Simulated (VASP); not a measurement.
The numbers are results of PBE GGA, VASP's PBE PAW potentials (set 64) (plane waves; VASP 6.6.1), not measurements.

Input for VASP

**POSCAR**
```
NaBr
1
    0.0000000000     2.9850000000     2.9850000000
    2.9850000000     0.0000000000     2.9850000000
    2.9850000000     2.9850000000     0.0000000000
Na Br
1 1
Direct
  0.0000000000   0.0000000000   0.0000000000
  0.5000000000   0.5000000000   0.5000000000
```

File KPOINTS:
```
Automatic mesh
0
Gamma
  7 7 7
0 0 0
```

**INCAR**
```
ALGO  =  Normal
EDIFF  =  1E-6
EDIFFG  =  -0.01
ENCUT  =  520
GGA  =  PE
IBRION  =  2
ISIF  =  3
ISMEAR  =  0
LASPH  =  T
LCHARG  =  F
LMAXMIX  =  4
LREAL  =  F
LWAVE  =  F
NELM  =  100
NSW  =  60
PREC  =  Accurate
SIGMA  =  0.05
SYSTEM  =  NaBr
```

POTCAR, in this order: Na_pv Br (PBE.64 set). Program: vasp_std.

Energy and stress use the plane-wave basis of the starting cell.

### Question
Estimate the energy per atom (σ→0), volume per atom, band gap (on the k-mesh).

### Answer

The energy per atom (σ→0) is -295.3 kJ/mol of atoms and the band gap (on the k-mesh) is 4.06 eV. The volume per atom is 27.51 Å³/atom.

OSZICAR:
```
...
       N       E                     dE             d eps       ncg     rms          rms(c)
DAV:   1    -0.613588009654E+01   -0.16396E-01   -0.35659E-01   494   0.896E+00    0.742E-01
DAV:   2    -0.612317040213E+01    0.12710E-01   -0.17999E-02   494   0.153E+00    0.340E-01
DAV:   3    -0.612040958494E+01    0.27608E-02   -0.70821E-03   494   0.931E-01    0.113E-01
DAV:   4    -0.612022977038E+01    0.17981E-03   -0.18995E-04   440   0.148E-01    0.111E-02
DAV:   5    -0.612022448052E+01    0.52899E-05   -0.20931E-05   476   0.407E-02    0.770E-03
DAV:   6    -0.612022434378E+01    0.13674E-06   -0.74885E-07   253   0.139E-02
   4 F= -.61202243E+01 E0= -.61202243E+01  d E =-.371205E-02
```

The compound is NaBr in the rock salt structure. This run relaxes it. Symmetry was kept, so distortions that lower it aren't found.
